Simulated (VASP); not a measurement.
A periodic (001) film of AlP (zinc blende) under uniaxial in-plane strain, normal axis and ions relaxed with PBEsol. Gaps from PBEsol in VASP (PAW), over mesh and path in the film cell's folded zone.

```json
[
 {"strain (%)": "-1", "gap (eV)": "1.385"},
 {"strain (%)": "+1", "gap (eV)": "1.356"}
]
```

Question: Take the line through the two rows and predict the gap at -2 %.

Answer: The slope is -0.014 eV per cent, which gives 1.371 + (-0.014)(-2) = 1.40 eV. The run gave 1.29 eV, -0.11 eV from the line, so the dependence isn't linear over this range; another valley or band may have taken over.

The compound is AlP in the zinc blende structure.
